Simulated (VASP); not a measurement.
# Mo: interstitial H from one void to a neighbouring one

Aim: the barrier for one hop in Mo: interstitial H from one void to a neighbouring one.

Method: PBEsol; plane waves and PAW (Mo), in the first sound run; inputs show where later runs differ, in VASP 6.6.1.

Report form: the programs' logs are mostly left out.

## (1) The host crystal

It takes space group Im-3m (No. 229, cubic). Conventional cell: a = 3.150 Å, b = 3.150 Å, c = 3.150 Å, α = 90.00°, β = 90.00°, γ = 90.00°. Nearest to Mo lie 8 Mo at 2.73 Å.

Structure file:

```xyz
1
Lattice="-1.5750 1.5750 1.5750 1.5750 -1.5750 1.5750 1.5750 1.5750 -1.5750" Properties=species:S:1:pos:R:3 pbc="T T T"
Mo    0.0000    0.0000    0.0000
```

## (2) Relax the host

First cell and atoms are relaxed at a raised cutoff, so that later runs start from this functional's own cell.

File INCAR:

```
SYSTEM = Mo
PREC = Accurate
ENCUT = 350
EDIFF = 1E-06
NELM = 120
ISMEAR = 1
SIGMA = 0.15
LREAL = .FALSE.
ALGO = Normal
GGA = PS
NBANDS = 9
LASPH = .TRUE.
LORBIT = 11
LWAVE = .FALSE.
LCHARG = .FALSE.
KPAR = 6
IBRION = 2
NSW = 40
ISIF = 3
EDIFFG = -0.02
POTIM = 0.4
```

File POSCAR:

```
Mo
1.0
   -1.5750000000      1.5750000000      1.5750000000
    1.5750000000     -1.5750000000      1.5750000000
    1.5750000000      1.5750000000     -1.5750000000
Mo
1
Direct
    0.0000000000      0.0000000000      0.0000000000
```

File KPOINTS:

```
Automatic mesh
0
Gamma
15 15 15
0 0 0
```

The projector-augmented-wave data sets are Mo (PBE family, release 64).

Run with:

```sh
$ mpirun -np 6 vasp_std
```

Elapsed: 3.6 s, on 6 MPI ranks of AMD EPYC 9R45, shared host; peak memory 0.66 GiB.

The PAW data sets were made with PBE, which is usual practice but a small mismatch for other functionals. The data set Mo keeps the semicore shell frozen, which is cheaper and a little less accurate. The run keeps the 48 symmetry operations of its start, so it cannot find a distortion of lower symmetry.

The steps of the relaxation:

```
step  energy less that of the first step (eV)  largest force (eV/Å)  pressure (GPa)  volume (Å³)
   1                                   0.0000                0.0000           -7.82        15.63
   2                                   0.0452                0.0000           20.78        14.29
   3                                  -0.0108                0.0000           -0.17        15.21
```

```
conventional cell, symmetrised  before  after  change
                         a (Å)   3.150  3.121  -0.9 %
                         b (Å)   3.150  3.121  -0.9 %
                         c (Å)   3.150  3.121  -0.9 %
              volume (Å³/atom)   15.63  15.21  -2.7 %
```

Final coordinates:

```
Mo
1.0
    -1.56074    1.56074    1.56074
     1.56074   -1.56074    1.56074
     1.56074    1.56074   -1.56074
Mo
1
Direct
  0.00000 0.00000 0.00000
```

Numbers from this step:

```
electronic cycles                               : 24
electrons                                       : 6
free energy (TOTEN)                             : -11.80 eV
energy at zero smearing                         : -11.80 eV
Fermi energy                                    : 6.943 eV
labelled metallic, from the levels on this mesh : yes
```

The run ended after 3 ionic steps, 0.011 eV below its first step, once forces and stress met EDIFFG = -0.02.

## (3) Relax the start

This step: PBEsol; plane waves and PAW (Mo, H) (VASP 6.6.1).

System of this step: Mo54H. The cell holds 55 atoms: 54 Mo and 1 H. Its edges and angles: a = 9.364 Å, b = 9.364 Å, c = 9.364 Å, α = 90.0°, β = 90.0°, γ = 90.0°. It derives from Mo. Nearest the centre at fractional (0.000, 0.125, 0.125): H55 at 0.56 Å, Mo12 at 1.62 Å, Mo1 at 1.64 Å, Mo6 at 1.67 Å, Mo5 at 2.27 Å, Mo4 at 2.27 Å, Mo14 at 2.73 Å, Mo34 at 3.16 Å.

A path needs two true minima; the start is relaxed with symmetry off.

File INCAR:

```
SYSTEM = Mo54H
PREC = Normal
ENCUT = 280
EDIFF = 1E-05
NELM = 120
ISMEAR = 1
SIGMA = 0.15
LREAL = Auto
ALGO = Fast
GGA = PS
NBANDS = 204
LASPH = .TRUE.
LORBIT = 11
LWAVE = .FALSE.
LCHARG = .FALSE.
KPAR = 6
IBRION = 2
NSW = 60
ISIF = 2
EDIFFG = -0.05
POTIM = 0.4
MAXMIX = 40
ISYM = 0
```

File POSCAR:

```
Mo54H
1.0
    9.3644160156      0.0000000000      0.0000000000
    0.0000000000      9.3644160156      0.0000000000
    0.0000000000      0.0000000000      9.3644160156
Mo H
54 1
Direct
    0.0007380795      0.0017547664      0.0007057292
    0.3305501224      0.0019336088      0.0009533420
    0.6655198718      0.0012411198      0.0007786335
    0.0006281919      0.3333940359      0.0011676393
   -0.0015728778     -0.0003479340      0.3323036496
    0.1679456492      0.1667515030      0.1660420538
    0.3316633766      0.3327840364      0.0000173896
    0.3327447159      0.0027637897      0.3354834392
    0.4942096496      0.1626322170      0.1662933982
    0.6657649759      0.3337896202      0.0004641441
    0.6711898292     -0.0023749922      0.3325268655
    0.8376961715      0.1680478591      0.1680828007
   -0.0010977863      0.6631467992      0.0003576619
    0.0002328262      0.3307120229      0.3318741357
    0.1665127998      0.4979822519      0.1664567872
    0.3335372607      0.6667426698     -0.0010813096
    0.0012680942      0.0019033049      0.6673519167
    0.1649191360      0.1682292890      0.4989290522
    0.3352109958      0.3310442692      0.3352864016
    0.4999571496      0.4973329914      0.1659962576
    0.6667822153      0.6672492793     -0.0020977029
    0.3309682674      0.0004262616      0.6656698088
    0.5005029798      0.1682888063      0.4964786115
    0.6672099747      0.3359488663      0.3326978920
    0.8316016405      0.5016066006      0.1672079637
    0.6685800440     -0.0007372926      0.6635018815
    0.8330983784      0.1657144917      0.5016558936
    0.0004135503      0.6631835894      0.3307807703
    0.1685542143      0.8347851377      0.1652992705
   -0.0000022400      0.3342849646      0.6676670587
    0.1685380962      0.5005477878      0.4997974709
    0.3327805000      0.6689214636      0.3285260837
    0.4997038677      0.8334038131      0.1636224855
    0.1673774715      0.1652756969      0.8351752950
    0.3330651007      0.3347624737      0.6692698052
    0.5008178398      0.4981296834      0.4967658023
    0.6704114472      0.6664289750      0.3318627345
    0.8336414296      0.8329245276      0.1684866249
    0.5000724619      0.1666960323      0.8318071736
    0.6676695442      0.3311252581      0.6680888364
    0.8365880745      0.4967436602      0.4947327645
    0.8346508287      0.1721083254      0.8311956136
   -0.0026711666      0.6679245539      0.6648711002
    0.1655859256      0.8325898433      0.5011362205
    0.1658010444      0.5005934867      0.8329563034
    0.3315293316      0.6659835995      0.6646368558
    0.5000139143      0.8309330422      0.4976658569
    0.5031116982      0.4998864121      0.8332182123
    0.6677591778      0.6657678237      0.6661785735
    0.8342413424      0.8339365014      0.4975240384
    0.8351131402      0.4987389818      0.8310778185
    0.1647434820      0.8324992282      0.8368088309
    0.4974893557      0.8336752145      0.8287674867
    0.8333299867      0.8352545773      0.8328278809
   -0.0013441413      0.0838277818      0.1681620119
```

File KPOINTS:

```
Automatic mesh
0
Monkhorst-Pack
2 2 2
0 0 0
```

PAW data sets: Mo and H (PBE family, release 64).

Run with:

```sh
$ mpirun -np 6 vasp_std
```

Wall time 3.2 min (6 MPI ranks); peak memory 2.4 GiB; 17 min of CPU time.

This run has no spin polarisation. Its electron count is odd, so without a moment it is a metal by construction.

Relaxation path:

```
step  energy less that of the first step (eV)  largest force (eV/Å)
   1                                   0.0000                2.9722
   2                                  -0.6700                0.3779
   3                                  -0.6830                0.4899
   4                                  -0.7332                0.2045
   5                                  -0.7408                0.0879
   6                                  -0.7467                0.0608
   7                                  -0.7490                0.0614
   8                                  -0.7491                0.0704
   9                                  -0.7512                0.0336
```

The atoms that moved most (Å):

```
atom      dx      dy      dz  length
Mo12  -0.112   0.025  -0.019   0.117
 Mo1  -0.009  -0.054  -0.076   0.094
 Mo5   0.015  -0.038   0.082   0.092
 Mo6   0.061   0.038   0.003   0.072
 Mo9   0.056   0.043  -0.004   0.071
Mo41  -0.027   0.027   0.039   0.055
Mo42  -0.017  -0.050   0.011   0.054
Mo52   0.021   0.002  -0.047   0.051
```

Numbers from this step:

```yaml
electronic_cycles: 69
electrons: 325
free_energy_toten: -639.5404 eV
energy_at_zero_smearing: -639.5384 eV
fermi_energy: 7.161 eV
```

The run ended after 9 ionic steps, 0.751 eV below its first step, once the forces on the free atoms met EDIFFG = -0.05.

## (4) Relax the end

The end state is relaxed in the same way, so that both ends share their errors.

INCAR is that of step 3.

File POSCAR:

```
Mo54H
1.0
    9.3644160156      0.0000000000      0.0000000000
    0.0000000000      9.3644160156      0.0000000000
    0.0000000000      0.0000000000      9.3644160156
Mo H
54 1
Direct
    0.0014174030      0.0042127002      0.0004467283
    0.3320680967     -0.0002690594     -0.0001548384
    0.6668989020     -0.0000641317      0.0003715468
   -0.0035685088      0.3351052088     -0.0012274962
   -0.0025055672      0.0013620735      0.3361468051
    0.1677196489      0.1670108618      0.1646756823
    0.3394662674      0.3352133408     -0.0024332423
    0.3316682259      0.0001857655      0.3300128248
    0.5003601515      0.1656862071      0.1692856674
    0.6687215832      0.3275427203      0.0000890661
    0.6632121694      0.0023699033      0.3336923645
    0.8345045872      0.1643918324      0.1705717265
    0.0043143606      0.6643925878      0.0007962378
   -0.0014380020      0.3332829939      0.3306302561
    0.1706544125      0.4979300802      0.1660343073
    0.3344043727      0.6652836425     -0.0005111102
   -0.0012037907     -0.0002850381      0.6641666867
    0.1657312361      0.1662247963      0.4992872465
    0.3334544086      0.3327073418      0.3349420004
    0.4993097361      0.4997081514      0.1652468636
    0.6655421655      0.6639660332      0.0011079920
    0.3308932067     -0.0015929587      0.6674339215
    0.5008597939      0.1658121238      0.4956873642
    0.6675647756      0.3338876945      0.3303168479
    0.8349785445      0.4985026300      0.1642614166
    0.6668711230     -0.0003811672      0.6670994198
    0.8299038657      0.1705371272      0.4987128752
   -0.0032883189      0.6679883555      0.3325755623
    0.1673604814      0.8326080165      0.1665390766
    0.0005249080      0.3317386735      0.6681162811
    0.1656630801      0.4981425705      0.5001645216
    0.3342838278      0.6661774118      0.3314912114
    0.5013237036      0.8295737208      0.1644650043
    0.1667510775      0.1637597916      0.8333931219
    0.3332161597      0.3352528119      0.6647129082
    0.4986632236      0.5007115910      0.4947512721
    0.6732875650      0.6651745272      0.3317745921
    0.8351724816      0.8332482627      0.1628662618
    0.5013389567      0.1684935352      0.8323723630
    0.6660652403      0.3343712722      0.6647257443
    0.8342696193      0.5004256507      0.4985585164
    0.8303601594      0.1661848303      0.8314636550
    0.0021387564      0.6669743962      0.6683369994
    0.1669541848      0.8338948229      0.4983277144
    0.1680934453      0.5038116595      0.8326719198
    0.3320673184      0.6663295678      0.6656387750
    0.4985018194      0.8336284796      0.4993786745
    0.5030730664      0.5000004307      0.8340251265
    0.6686999422      0.6660243290      0.6697351689
    0.8319820601      0.8316069519      0.4992177472
    0.8330883263      0.4970071424      0.8332583798
    0.1631053414      0.8363065852      0.8331603445
    0.4986289423      0.8313933552      0.8325122880
    0.8328568926      0.8311025248      0.8313688860
   -0.0003997580      0.1655544056      0.0853392526
```

KPOINTS is that of step 3.

Run with:

```sh
$ mpirun -np 6 vasp_std
```

Run time: 3.9 min. Hardware: 6 MPI ranks; peak memory 2.3 GiB.

Relaxation path:

```
step  energy less that of the first step (eV)  largest force (eV/Å)
   1                                   0.0000                2.7885
   2                                  -0.6245                0.3565
   3                                  -0.6435                0.4480
   4                                  -0.6917                0.1448
   5                                  -0.6979                0.0974
   6                                  -0.7037                0.0540
   7                                  -0.7060                0.0647
   8                                  -0.7060                0.0688
   9                                  -0.7085                0.0428
```

The atoms that moved most (Å):

```
atom      dx      dy      dz  length
 Mo1  -0.012  -0.109  -0.044   0.118
Mo12  -0.087   0.015  -0.003   0.088
 Mo6   0.065  -0.007   0.051   0.083
 Mo4   0.040   0.052  -0.032   0.073
Mo37  -0.060   0.010   0.009   0.062
Mo10  -0.017   0.054  -0.008   0.057
Mo52   0.037  -0.037  -0.014   0.054
 Mo7  -0.048  -0.016   0.016   0.053
```

This step gave:

| Quantity | Value |
| --- | --- |
| electronic cycles | 67 |
| free energy (TOTEN) | -639.5395 eV |
| energy at zero smearing | -639.5372 eV |

The run ended after 9 ionic steps, 0.708 eV below its first step, once the forces on the free atoms met EDIFFG = -0.05.

(Part 1 of 2 ends here.)

[Lines on the potential files, build, host, timing and source positions are cut from VASP's logs without a mark.]

[Logs are printed without paths, hosts, clocks, repeated set-up lines and the standing remarks that a program may print on its own settings, such as how far it seeks lower states.]

[Hosts, paths, dates, database ids (printed as entryN), source tags and the programs' standing remarks are cut or masked in the printed files.]

[Runs that stopped without an error message from VASP are left out.]
